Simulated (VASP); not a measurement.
Calculation: PBE GGA, VASP's PBE PAW potentials (set 64) (plane waves; VASP).

Input for VASP

**INCAR**
```
NELMIN = 4
LASPH = .True.   # aspherical one-centre terms
SYSTEM = Al26As27
ISMEAR = 0   # Gaussian
EDIFFG = -0.03   # ionic stop
ENCUT = 400   # plane-wave cut-off (eV)
EDIFF = 1E-5
ALGO = Fast   # Davidson, then RMM-DIIS
LWAVE = .False.
NELM = 100   # most electronic steps
SIGMA = 0.05   # width (eV)
LCHARG = .False.
LMAXMIX = 4   # l cut-off of mixed one-centre charges
ISYM = 0
IBRION = 2   # conjugate gradients
PREC = Normal
GGA = PE   # PBE
NSW = 60   # most ionic steps
ISIF = 2
LREAL = Auto
NELECT = 214.0
```

**KPOINTS**
```
K-points
0
G
  1 1 1
0 0 0
```

File POSCAR:
```
Al26As27
1
    0.0000000000     8.5986590583     8.5986590583
    8.5986590583     0.0000000000     8.5986590583
    8.5986590583     8.5986590583     0.0000000000
Al As
26 27
Direct
  0.0000000000   0.0000000000   0.0000000000
  0.0000000000   0.0000000000   0.3333330000
  0.0000000000   0.0000000000   0.6666670000
  0.0000000000   0.3333330000   0.0000000000
  0.0000000000   0.3333330000   0.3333330000
  0.0000000000   0.3333330000   0.6666670000
  0.0000000000   0.6666670000   0.0000000000
  0.0000000000   0.6666670000   0.3333330000
  1.0000000000   0.6666670000   0.6666670000
  0.3333330000   0.0000000000   0.0000000000
  0.3333330000   0.0000000000   0.3333330000
  0.3333330000   0.0000000000   0.6666670000
  0.3333330000   0.3333330000   0.0000000000
  0.3333330000   0.3333330000   0.3333330000
  0.3333330000   0.6666670000   0.0000000000
  0.3333330000   0.6666670000   0.3333330000
  0.3333330000   0.6666670000   0.6666670000
  0.6666670000   0.0000000000   0.0000000000
  0.6666670000   0.0000000000   0.3333330000
  0.6666670000   1.0000000000   0.6666670000
  0.6666670000   0.3333330000   0.0000000000
  0.6666670000   0.3333330000   0.3333330000
  0.6666670000   0.3333330000   0.6666670000
  0.6666670000   0.6666670000   0.0000000000
  0.6666670000   0.6666670000   0.3333330000
  0.6666670000   0.6666670000   0.6666670000
  0.2500000000   0.2500000000   0.2500000000
  0.2473380000   0.2498430000   0.5817020000
  0.2500480000   0.2460450000   0.9212880000
  0.2500000000   0.5833330000   0.2500000000
  0.2486130000   0.5815360000   0.5893830000
  0.2500000000   0.5833330000   0.9166670000
  0.2500000000   0.9166670000   0.2500000000
  0.2500000000   0.9166670000   0.5833330000
  0.2500000000   0.9166670000   0.9166670000
  0.5833330000   0.2500000000   0.2500000000
  0.5820050000   0.2459570000   0.5830250000
  0.5833330000   0.2500000000   0.9166670000
  0.5833330000   0.5833330000   0.2500000000
  0.5833330000   0.5833330000   0.5833330000
  0.5833330000   0.5833330000   0.9166670000
  0.5833330000   0.9166670000   0.2500000000
  0.5833330000   0.9166670000   0.5833330000
  0.5833330000   0.9166670000   0.9166670000
  0.9166670000   0.2500000000   0.2500000000
  0.9166670000   0.2500000000   0.5833330000
  0.9166670000   0.2500000000   0.9166670000
  0.9166670000   0.5833330000   0.2500000000
  0.9166670000   0.5833330000   0.5833330000
  0.9166670000   0.5833330000   0.9166670000
  0.9166670000   0.9166670000   0.2500000000
  0.9166670000   0.9166670000   0.5833330000
  0.9166670000   0.9166670000   0.9166670000
```

POTCAR, in this order: Al As (PBE.64 set). Program: vasp_gam.

Output of the run:

### OSZICAR
```
...
DAV:   4    -0.238581937782E+03   -0.37864E+01   -0.37648E+01   328   0.124E+01
DAV:   5    -0.238676858956E+03   -0.94921E-01   -0.94598E-01   352   0.213E+00    0.169E+01
RMM:   6    -0.232094480422E+03    0.65824E+01   -0.10830E+01   268   0.492E+00    0.101E+01
RMM:   7    -0.232037064776E+03    0.57416E-01   -0.11423E+01   270   0.500E+00    0.536E+00
RMM:   8    -0.231460439997E+03    0.57662E+00   -0.12124E+00   268   0.213E+00    0.361E+00
RMM:   9    -0.231353384610E+03    0.10706E+00   -0.54534E-01   270   0.109E+00    0.313E+00
RMM:  10    -0.231516880387E+03   -0.16350E+00   -0.57653E-01   283   0.973E-01    0.321E+00
RMM:  11    -0.231441088284E+03    0.75792E-01   -0.25000E-01   270   0.780E-01    0.269E+00
RMM:  12    -0.231219306376E+03    0.22178E+00   -0.12865E-01   273   0.464E-01    0.137E+00
RMM:  13    -0.231273624356E+03   -0.54318E-01   -0.12189E-01   280   0.382E-01    0.179E+00
RMM:  14    -0.231201061687E+03    0.72563E-01   -0.25019E-02   270   0.221E-01    0.635E-01
RMM:  15    -0.231205032125E+03   -0.39704E-02   -0.17113E-02   272   0.162E-01    0.759E-01
RMM:  16    -0.231199569654E+03    0.54625E-02   -0.32582E-03   269   0.942E-02    0.284E-01
RMM:  17    -0.231200331590E+03   -0.76194E-03   -0.14065E-03   270   0.529E-02    0.360E-01
RMM:  18    -0.231198804542E+03    0.15270E-02   -0.46912E-04   266   0.309E-02    0.884E-02
RMM:  19    -0.231198780913E+03    0.23629E-04   -0.14337E-04   256   0.193E-02    0.702E-02
RMM:  20    -0.231198738188E+03    0.42724E-04   -0.42119E-05   197   0.106E-02    0.353E-02
RMM:  21    -0.231198734468E+03    0.37200E-05   -0.16261E-05   167   0.573E-03
   1 F= -.23119873E+03 E0= -.23116027E+03  d E =-.231199E+03
       N       E                     dE             d eps       ncg     rms          rms(c)
DAV:   1    -0.231299800613E+03   -0.10106E+00   -0.17180E+00   296   0.262E+00    0.458E-01
RMM:   2    -0.231307947472E+03   -0.81469E-02   -0.11176E-01   268   0.615E-01    0.266E-01
RMM:   3    -0.231312180801E+03   -0.42333E-02   -0.24019E-02   277   0.275E-01    0.538E-01
RMM:   4    -0.231309022457E+03    0.31583E-02   -0.56981E-03   272   0.132E-01    0.132E-01
RMM:   5    -0.231308968560E+03    0.53897E-04   -0.21344E-03   269   0.876E-02    0.121E-01
RMM:   6    -0.231308920122E+03    0.48437E-04   -0.63172E-04   282   0.474E-02    0.767E-02
RMM:   7    -0.231308898719E+03    0.21404E-04   -0.20412E-04   261   0.293E-02    0.290E-02
RMM:   8    -0.231308929341E+03   -0.30622E-04   -0.12370E-04   242   0.187E-02    0.547E-02
RMM:   9    -0.231308906052E+03    0.23288E-04   -0.85977E-05   225   0.132E-02    0.974E-03
RMM:  10    -0.231308902065E+03    0.39877E-05   -0.19362E-05   173   0.775E-03
   2 F= -.23130890E+03 E0= -.23127039E+03  d E =-.110168E+00
       N       E                     dE             d eps       ncg     rms          rms(c)
DAV:   1    -0.231322524135E+03   -0.13618E-01   -0.50240E-01   288   0.142E+00    0.251E-01
RMM:   2    -0.231325021287E+03   -0.24972E-02   -0.33760E-02   268   0.340E-01    0.137E-01
RMM:   3    -0.231326244400E+03   -0.12231E-02   -0.71086E-03   277   0.152E-01    0.274E-01
RMM:   4    -0.231325369176E+03    0.87522E-03   -0.16137E-03   274   0.725E-02    0.730E-02
RMM:   5    -0.231325442468E+03   -0.73292E-04   -0.57658E-04   269   0.465E-02    0.109E-01
RMM:   6    -0.231325328411E+03    0.11406E-03   -0.18916E-04   266   0.268E-02    0.318E-02
RMM:   7    -0.231325333051E+03   -0.46401E-05   -0.65847E-05   232   0.169E-02
   3 F= -.23132533E+03 E0= -.23128682E+03  d E =-.126599E+00
       N       E                     dE             d eps       ncg     rms          rms(c)
DAV:   1    -0.231333906446E+03   -0.85780E-02   -0.39289E-01   280   0.125E+00    0.202E-01
RMM:   2    -0.231336004273E+03   -0.20978E-02   -0.24385E-02   268   0.304E-01    0.181E-01
RMM:   3    -0.231336332692E+03   -0.32842E-03   -0.40974E-03   274   0.128E-01    0.173E-01
RMM:   4    -0.231335953553E+03    0.37914E-03   -0.86656E-04   271   0.590E-02    0.513E-02
RMM:   5    -0.231335956772E+03   -0.32183E-05   -0.38131E-04   270   0.365E-02    0.429E-02
RMM:   6    -0.231335947264E+03    0.95074E-05   -0.81756E-05   252   0.173E-02
   4 F= -.23133595E+03 E0= -.23129743E+03  d E =-.106142E-01
       N       E                     dE             d eps       ncg     rms          rms(c)
DAV:   1    -0.231337142613E+03   -0.11858E-02   -0.16735E-01   304   0.819E-01    0.127E-01
RMM:   2    -0.231337958988E+03   -0.81637E-03   -0.10493E-02   268   0.199E-01    0.715E-02
RMM:   3    -0.231338255844E+03   -0.29686E-03   -0.17800E-03   274   0.848E-02    0.133E-01
RMM:   4    -0.231338059133E+03    0.19671E-03   -0.35079E-04   271   0.380E-02    0.382E-02
RMM:   5    -0.231338051942E+03    0.71915E-05   -0.14196E-04   268   0.234E-02    0.159E-02
RMM:   6    -0.231338059105E+03   -0.71633E-05   -0.35994E-05   189   0.116E-02
   5 F= -.23133806E+03 E0= -.23129954E+03  d E =-.127261E-01
       N       E                     dE             d eps       ncg     rms          rms(c)
DAV:   1    -0.231338058474E+03   -0.65320E-05   -0.11022E-03   312   0.662E-02    0.124E-02
RMM:   2    -0.231338065094E+03   -0.66207E-05   -0.78317E-05   238   0.171E-02    0.915E-03
RMM:   3    -0.231338067761E+03   -0.26669E-05   -0.15013E-05   156   0.763E-03    0.132E-02
RMM:   4    -0.231338066365E+03    0.13963E-05   -0.28241E-06   131   0.339E-03
   6 F= -.23133807E+03 E0= -.23129955E+03  d E =-.127333E-01
       N       E                     dE             d eps       ncg     rms          rms(c)
DAV:   1    -0.231339514110E+03   -0.14463E-02   -0.37995E-02   280   0.402E-01    0.602E-02
RMM:   2    -0.231339692323E+03   -0.17821E-03   -0.21763E-03   268   0.901E-02    0.494E-02
RMM:   3    -0.231339740514E+03   -0.48191E-04   -0.44747E-04   284   0.409E-02    0.567E-02
RMM:   4    -0.231339702437E+03    0.38077E-04   -0.75557E-05   247   0.183E-02    0.186E-02
RMM:   5    -0.231339706911E+03   -0.44744E-05   -0.46074E-05   207   0.126E-02
   7 F= -.23133971E+03 E0= -.23130118E+03  d E =-.164055E-02
       N       E                     dE             d eps       ncg     rms          rms(c)
DAV:   1    -0.231340018903E+03   -0.31647E-03   -0.33062E-02   296   0.376E-01    0.566E-02
RMM:   2    -0.231340160106E+03   -0.14120E-03   -0.19277E-03   268   0.848E-02    0.351E-02
RMM:   3    -0.231340228241E+03   -0.68134E-04   -0.41767E-04   284   0.392E-02    0.623E-02
RMM:   4    -0.231340185141E+03    0.43100E-04   -0.72754E-05   244   0.177E-02    0.190E-02
RMM:   5    -0.231340190923E+03   -0.57825E-05   -0.36820E-05   191   0.116E-02
   8 F= -.23134019E+03 E0= -.23130168E+03  d E =-.212456E-02
       N       E                     dE             d eps       ncg     rms          rms(c)
DAV:   1    -0.231340803911E+03   -0.61877E-03   -0.55807E-02   280   0.412E-01    0.740E-02
RMM:   2    -0.231341503595E+03   -0.69968E-03   -0.31492E-03   268   0.933E-02    0.196E-01
RMM:   3    -0.231341091215E+03    0.41238E-03   -0.67669E-04   280   0.416E-02    0.314E-02
RMM:   4    -0.231341085835E+03    0.53798E-05   -0.10337E-04   222   0.186E-02    0.253E-02
RMM:   5    -0.231341085225E+03    0.61051E-06   -0.27324E-05   175   0.932E-03
   9 F= -.23134109E+03 E0= -.23130256E+03  d E =-.894301E-03
       N       E                     dE             d eps       ncg     rms          rms(c)
DAV:   1    -0.231341011829E+03    0.74006E-04   -0.94721E-02   280   0.536E-01    0.960E-02
RMM:   2    -0.231342212290E+03   -0.12005E-02   -0.52272E-03   268   0.121E-01    0.258E-01
RMM:   3    -0.231341490874E+03    0.72142E-03   -0.11390E-03   279   0.539E-02    0.410E-02
RMM:   4    -0.231341483942E+03    0.69317E-05   -0.18509E-04   261   0.243E-02    0.332E-02
RMM:   5    -0.231341483032E+03    0.90961E-06   -0.46093E-05   196   0.122E-02
  10 F= -.23134148E+03 E0= -.23130296E+03  d E =-.129211E-02
```

**OUTCAR**
```
------------------------ aborting loop because EDIFF is reached ----------------------------------------
  FORCE on cell =-STRESS in cart. coord.  units (eV):
  Direction    XX          YY          ZZ          XY          YZ          ZX
  --------------------------------------------------------------------------------------
  Total       15.2090743     15.2239763     15.2194523     -0.1432462      0.0270996      0.0803777
  in kB       19.1642215     19.1829987     19.1772982     -0.1804976      0.0341469      0.1012801
  external PRESSURE =      19.1748395 kB  Pullay stress =       0.0000000 kB
  volume of cell :     1271.52
      direct lattice vectors                 reciprocal lattice vectors
     0.000000000  8.598659058  8.598659058    -0.058148602  0.058148602  0.058148602
     8.598659058  0.000000000  8.598659058     0.058148602 -0.058148602  0.058148602
     8.598659058  8.598659058  0.000000000     0.058148602  0.058148602 -0.058148602
  FREE ENERGIE OF THE ION-ELECTRON SYSTEM (eV)
  ---------------------------------------------------
  free  energy   TOTEN  =      -231.3414830323 eV

  energy  without entropy=     -231.2644353945  energy(sigma->0) =     -231.30295921

 reached required accuracy - stopping structural energy minimisation
```
(Selected blocks of OUTCAR.)

CONTCAR:
```
Al26As27
   1.00000000000000
     0.0000000000000000    8.5986590583000009    8.5986590583000009
     8.5986590583000009    0.0000000000000000    8.5986590583000009
     8.5986590583000009    8.5986590583000009    0.0000000000000000
  Al              As
    26    27
Direct
     0.0006764747446022    0.0006724282853846    0.9993317583545097
     0.0002269198881553    0.0000333796965096    0.3336389093768274
     0.0000925045329941    0.0002105498032432    0.6660876235321195
     0.0034132123306776    0.3319839719703361    0.9993121657168498
     0.9999874434607999    0.3328399449693744    0.3335688408954822
     0.0033247964295109    0.3319757451840116    0.6651294967753022
     0.0007120042085877    0.6658389893699441    0.9994029667802238
     0.0007086170629818    0.6659045327409767    0.3341771725593726
     0.0042972865492264    0.6656663379782713    0.6652428428377077
     0.3321071243002846    0.0029890849103168    0.9996489872744946
     0.3328365770130143    0.9999868435598058    0.3336146072869240
     0.3319107201464825    0.0035903340529923    0.6651302121668148
     0.3320628632955280    0.3319749638028634    0.9990138454768396
     0.3319254145318373    0.3319660019399869    0.3370377148912108
     0.3325871255301158    0.6667361219656112    0.0005968862560148
     0.3315350140972216    0.6651921536885963    0.3385253207116203
     0.3316272049276213    0.6655244117947265    0.6651992010758909
     0.6659251070385035    0.0006461188900017    0.9992550547735163
     0.6658847398808828    0.0006834585429938    0.3340705370758223
     0.6658307339011982    0.0038768742862549    0.6649928652624703
     0.6668085104635132    0.3325692371046552    0.0001197283395563
     0.6654536701946758    0.3315409344129829    0.3377089719580573
     0.6653337934623814    0.3315193413620570    0.6648563384406458
     0.6667766431563300    0.6665641020363641    0.0007345082241939
     0.6657873427010798    0.6657267440315452    0.3342430982939103
     0.6667981395927975    0.6666537573182502    0.6659398998292947
     0.2501037913382503    0.2500988352660133    0.2498860371771543
     0.2489566710507275    0.2491788844274097    0.5826783453841924
     0.2492467345258725    0.2487215900549100    0.9193717016066170
     0.2506298494915783    0.5828223410352890    0.2507901879279773
     0.2500119926089647    0.5824893140371725    0.5841058399255067
     0.2505438968528548    0.5829561030662500    0.9163149101634006
     0.2502860013618760    0.9158410759654627    0.2503022423641240
     0.2502285770725718    0.9161789298850018    0.5835810032338001
     0.2504550369986567    0.9168825170217551    0.9164133711443274
     0.5829454921807337    0.2505392776661480    0.2502345593150866
     0.5829133046753595    0.2496581643404716    0.5834768003152253
     0.5829114276521499    0.2506077465673002    0.9158351855293109
     0.5825440876815534    0.5824696786139337    0.2510146440462172
     0.5826320394544563    0.5824790794293609    0.5840114711849950
     0.5832969238577287    0.5832322582969598    0.9167511314985300
     0.5832948308430351    0.9165525473223569    0.2500308851412254
     0.5830550501118413    0.9167420965097869    0.5838408607262491
     0.5830577925412517    0.9167988753507489    0.9162797677230083
     0.9162800878940216    0.2500947338306603    0.2501311897767101
     0.9159630216618891    0.2502702789509324    0.5835857636296383
     0.9169659120759039    0.2505139969904452    0.9161776441138875
     0.9165936635153488    0.5832706442651071    0.2501314941739518
     0.9170688648279200    0.5829195901770028    0.5838818591905177
     0.9168795637280944    0.5829016276496441    0.9163746315310236
     0.9166894730139817    0.9166288486230545    0.2500460745903423
     0.9164919687999050    0.9163391077867792    0.5835941502571305
     0.9166619607424638    0.9166604931719783    0.9166436941641689
```

**OUTCAR**
```
 val. band max:        3.9883538245   @ k =   0.0000   0.0000   0.0000

 cond. band min:       5.2657617084   @ k =   0.0000   0.0000   0.0000


 Fermi energy:         4.0014361050

 k-point     1 :       0.0000    0.0000    0.0000
  band No.  band energies     occupation
      1      -8.1453      2.00000
      2      -7.3050      2.00000
      3      -7.2896      2.00000
      4      -7.2887      2.00000
      5      -7.2883      2.00000
      6      -7.2309      2.00000
      7      -7.2296      2.00000
      8      -7.2292      2.00000
      9      -7.1481      2.00000
     10      -6.9555      2.00000
     11      -6.9537      2.00000
     12      -6.9006      2.00000
     13      -6.8995      2.00000
     14      -6.8972      2.00000
     15      -6.6972      2.00000
     16      -6.4685      2.00000
     17      -6.4676      2.00000
     18      -6.4673      2.00000
     19      -6.4571      2.00000
     20      -6.4562      2.00000
     21      -6.4266      2.00000
     22      -6.4258      2.00000
     23      -6.4238      2.00000
     24      -6.1559      2.00000
     25      -6.1422      2.00000
     26      -6.1297      2.00000
     27      -6.1212      2.00000
     28      -1.5438      2.00000
     29      -1.5429      2.00000
     30      -1.5424      2.00000
     31      -1.5236      2.00000
     32      -1.5232      2.00000
     33      -1.5108      2.00000
     34      -1.5089      2.00000
     35      -1.5079      2.00000
     36      -1.4741      2.00000
     37      -1.4722      2.00000
     38      -1.4687      2.00000
     39      -1.1642      2.00000
     40      -0.9588      2.00000
     41      -0.9348      2.00000
     42      -0.9334      2.00000
     43      -0.9327      2.00000
     44      -0.8785      2.00000
     45      -0.8561      2.00000
     46      -0.8552      2.00000
     47      -0.8539      2.00000
     48      -0.7404      2.00000
     49      -0.7402      2.00000
     50      -0.7122      2.00000
     51      -0.7104      2.00000
...
```

The cell is charged, with a uniform compensating background. The supercell is sampled at Γ alone, which is coarse: total energies, pressure and levels can be off, energies of defects by several tenths of an eV.

The cell is a 3×3×3 supercell of zinc-blende AlAs with one Al atom removed (an Al vacancy), charge -1. The run is not spin-polarised, so no state with unpaired spins was tried. The three highest occupied levels, at 3.98 to 3.99 eV, are only partly filled (1.29 to 1.37 electrons each), so the "val. band max" printed above is not the top of a filled band, and its distance to the "cond. band min" is not the band gap of AlAs.
